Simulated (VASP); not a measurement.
Entries from a set of simulations; values are calculated unless marked as measured.

```json
{"subject": "A slab model of Ti2CS2 MXene bilayer, AB", "lattice_ang": [[3.1571, 0.0, 0.0], [-1.5785, 2.7341, 0.0], [0.0, 0.0, 32.817]], "atoms": [["S", 0.3333, 0.6667, 0.28], ["S", 0.6667, 0.3333, 0.4482], ["S", 0.6667, 0.3333, 0.5518], ["S", 0.0, 0.0, 0.72], ["Ti", 0.6667, 0.3333, 0.3273], ["Ti", 0.3333, 0.6667, 0.4011], ["Ti", 0.0, 0.0, 0.5989], ["Ti", 0.6667, 0.3333, 0.6727], ["C", 0.0, 0.0, 0.3641], ["C", 0.3333, 0.6667, 0.6359]], "method": "PBE with D3(BJ), no spin polarisation; plane waves and PAW (S, Ti, C) (and 1 further level or step)", "program": "VASP 6.6.1", "settings_of_one_run": "PAW datasets (S, Ti, C), PAW release PBE 64, 12×12×1 k-mesh, ENCUT 520 eV, ISMEAR -1, SIGMA 0.05 eV", "notes": "Values taken over the cell’s volume include its vacuum.", "results": {"work_function_of_the_clean_slab": "6.08 eV", "polarisability_per_area_of_the_slab_or_monolayer": "1.30 Å"}}
```

Measured cost of this study's runs, whether or not they are used above (VASP, PBE+D3(BJ), Ti2CS2, 10 atoms, k-mesh 12×12×1, cutoff 520 eV), all on 4 MPI ranks of AMD EPYC 7R43 (Zen 3), shared host:

| run | runs | wall time |
| --- | --- | --- |
| cell relaxation | 1 | 5.2 min |
| SCF and DOS | 1 | 82 s |
| SCF | 2 | 1.7 to 2 min each |

[Lines on the potential files, build, host, timing and source positions are cut from VASP's logs without a mark.]

[Logs are printed without paths, hosts, clocks, repeated set-up lines and the standing remarks that a program may print on its own settings, such as how far it seeks lower states.]

[Hosts, paths, dates, database ids (printed as entryN), source tags and the programs' standing remarks are cut or masked in the printed files.]

[Runs that stopped without an error message from VASP are left out.]

[In band tables of VASP the shares of atoms and orbitals are scaled to a sum of 1 inside the atoms' spheres.]
